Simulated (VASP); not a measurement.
VASP runs on TlBr (space group Cmcm) share one base input (PBEsol GGA, plane waves, VASP's PBE PAW potentials (set 64)) and change the settings named in each case.

File POSCAR:
```
TlBr
1
    2.2097550000    -6.2222700000     0.0000000000
    2.2097550000     6.2222700000     0.0000000000
    0.0000000000     0.0000000000     4.9717600000
Tl Br
2 2
Direct
  0.3889300000   0.6110700000   0.7500000000
  0.6110700000   0.3889300000   0.2500000000
  0.8632600000   0.1367400000   0.2500000000
  0.1367400000   0.8632600000   0.7500000000
```

INCAR:
```
# general
SYSTEM =TlBr
PREC   =Accurate
ENCUT  =300
LREAL  =.FALSE.
LASPH  =.TRUE.   # aspherical one-centre terms

# electronic loop
EDIFF  =1E-6   # SCF stop (eV)
NELM   =100   # most electronic steps
ALGO   =Normal
LMAXMIX=4   # l cut-off of mixed one-centre charges

# smearing
ISMEAR =0   # Gaussian
SIGMA  =0.01   # width (eV)

# functional
GGA    =PS

# ions
ISIF   =2   # forces and stress, cell fixed

# output
LWAVE  =.FALSE.
LCHARG =.FALSE.
```

KPOINTS:
```
Automatic mesh
0
Gamma
5 5 4
0 0 0
```

POTCAR, in this order: Tl_d Br (PBE.64 set). Program: vasp_std.

```tsv
change	E(σ→0) (eV/atom)	pressure (GPa)
base run	-3.0145	-1.46
GGA removed, POTCAR Tl_d Br (LDA.64 set)	…	…
GGA_COMPAT = .FALSE., LNONCOLLINEAR = .TRUE., LSORBIT = .TRUE., MAGMOM = 0.0 0.0 0.0 0.0 0.0 0.0 0.0 0.0 0.0 0.0 0.0 0.0, program vasp_ncl	…	…
KPOINTS 1×1×1 Γ-centred mesh	-3.4928	-5.77
```

**Question.** Complete the blanks.

**Answer.** 
- GGA_COMPAT = .FALSE., LNONCOLLINEAR = .TRUE., LSORBIT = .TRUE., MAGMOM = 0.0 0.0 0.0 0.0 0.0 0.0 0.0 0.0 0.0 0.0 0.0 0.0, program vasp_ncl, E(σ→0) (eV/atom): -3.1252
- GGA_COMPAT = .FALSE., LNONCOLLINEAR = .TRUE., LSORBIT = .TRUE., MAGMOM = 0.0 0.0 0.0 0.0 0.0 0.0 0.0 0.0 0.0 0.0 0.0 0.0, program vasp_ncl, pressure (GPa): -1.61
- GGA removed, POTCAR Tl_d Br (LDA.64 set), E(σ→0) (eV/atom): -3.2448
- GGA removed, POTCAR Tl_d Br (LDA.64 set), pressure (GPa): -2.87

Energies of different potentials or functionals have different zeros. At this cut-off the stress carries a Pulay error, which pulls relaxed volumes low.

The structure comes from a computed database's TlBr entry (Cmcm); how it stands against other phases isn't given here. The cell was not relaxed at this level, and it may have been scaled.
